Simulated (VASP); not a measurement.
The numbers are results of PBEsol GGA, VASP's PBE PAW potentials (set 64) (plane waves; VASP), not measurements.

A VASP calculation is set up with these files.

INCAR:
```
SYSTEM=Li2Se
PREC=Accurate; ENCUT=520; LREAL=.False.
LASPH=.True.
EDIFF=1E-8; NELM=100; ALGO=Normal
LMAXMIX=4
ISMEAR=0; SIGMA=0.01
GGA=PS
IBRION=8; NSW=1
LWAVE=.False.; LCHARG=.False.
LEPSILON=.True.
```

### POSCAR
```
Li2Se
1.0
  0.0000000000   2.9743136786   2.9743136786
  2.9743136786   0.0000000000   2.9743136786
  2.9743136786   2.9743136786   0.0000000000
Li Se
2 1
Direct
  0.2500000000   0.2500000000   0.2500000000
  0.7500000000   0.7500000000   0.7500000000
  0.0000000000   0.0000000000   0.0000000000
```

**KPOINTS**
```
Automatic
0
G
 8 8 8
0 0 0
```

POTCAR, in this order: Li_sv Se (PBE.64 set). Program: vasp_std.

The run wrote:

File OUTCAR:
```


 HEAD OF MICROSCOPIC STATIC DIELECTRIC TENSOR (INDEPENDENT PARTICLE, excluding Hartree and local field effects)
 ------------------------------------------------------
           4.915354     0.000000     0.000000
          -0.000000     4.915354     0.000000
           0.000000     0.000000     4.915354
 ------------------------------------------------------

 MACROSCOPIC STATIC DIELECTRIC TENSOR (including local field effects in DFT)
 ------------------------------------------------------
           4.431996     0.000000     0.000000
           0.000000     4.431996     0.000000
          -0.000000    -0.000000     4.431996
 ------------------------------------------------------

 PIEZOELECTRIC TENSOR (including local field effects)  for field in x, y, z        (e  Angst)
          XX          YY          ZZ          XY          YZ          ZX
  --------------------------------------------------------------------------------
  x     0.00000     0.00000     0.00000     0.00000     0.00000     0.00000
  y     0.00000     0.00000     0.00000     0.00000     0.00000     0.00000
  z     0.00000     0.00000     0.00000     0.00000     0.00000     0.00000

 PIEZOELECTRIC TENSOR (including local field effects)  for field in x, y, z        (C/m^2)
          XX          YY          ZZ          XY          YZ          ZX
  --------------------------------------------------------------------------------
  x     0.00000     0.00000     0.00000     0.00000     0.00000     0.00000
  y     0.00000     0.00000     0.00000     0.00000     0.00000     0.00000
  z     0.00000     0.00000     0.00000     0.00000     0.00000     0.00000

 BORN EFFECTIVE CHARGES (including local field effects) (in |e|, cummulative output)
 ---------------------------------------------------------------------------------
 ion    1
    1     0.94019     0.00000     0.00000
    2     0.00000     0.94019     0.00000
    3     0.00000     0.00000     0.94019
 ion    2
    1     0.94019     0.00000     0.00000
    2     0.00000     0.94019     0.00000
    3     0.00000     0.00000     0.94019
 ion    3
    1    -1.88038     0.00000    -0.00000
    2     0.00000    -1.88038    -0.00000
    3    -0.00000     0.00000    -1.88038
```
(Selected blocks of OUTCAR.)

### OUTCAR
```
 val. band max:        1.0819597894   @ k =   0.0000   0.0000   0.0000

 cond. band min:       3.8909382649   @ k =   0.5000   0.5000   0.0000


 Fermi energy:         1.1415467588

 k-point     1 :       0.0000    0.0000    0.0000
  band No.  band energies     occupation
      1     -42.9026      2.00000
      2     -42.8733      2.00000
      3     -10.4015      2.00000
      4       1.0820      2.00000
      5       1.0820      2.00000
      6       1.0820      2.00000
      7       4.4451      0.00000
      8       6.6595      0.00000
      9       6.6595      0.00000
     10       6.6596      0.00000

 k-point     2 :       0.1250    0.0000    0.0000
  band No.  band energies     occupation
      1     -42.9014      2.00000
      2     -42.8745      2.00000
      3     -10.3503      2.00000
      4       0.3947      2.00000
      5       0.9845      2.00000
      6       0.9845      2.00000
      7       4.9474      0.00000
      8       6.8956      0.00000
      9       6.8956      0.00000
     10       7.0505      0.00000

 k-point     3 :       0.2500    0.0000    0.0000
  band No.  band energies     occupation
      1     -42.8979      2.00000
      2     -42.8774      2.00000
      3     -10.2197      2.00000
      4      -0.7591      2.00000
      5       0.7765      2.00000
      6       0.7765      2.00000
      7       5.6076      0.00000
      8       7.2084      0.00000
      9       7.2084      0.00000
     10       7.9813      0.00000

 k-point     4 :       0.3750    0.0000    0.0000
  band No.  band energies     occupation
      1     -42.8931      2.00000
      2     -42.8821      2.00000
      3     -10.0776      2.00000
      4      -1.6323      2.00000
      5       0.5975      2.00000
      6       0.5975      2.00000
      7       6.0550      0.00000
      8       7.0964      0.00000
      9       7.0964      0.00000
     10       8.7300      0.00000

 k-point     5 :       0.5000    0.0000    0.0000
...
```

The compound is Li2Se in the antifluorite structure. It was relaxed first.
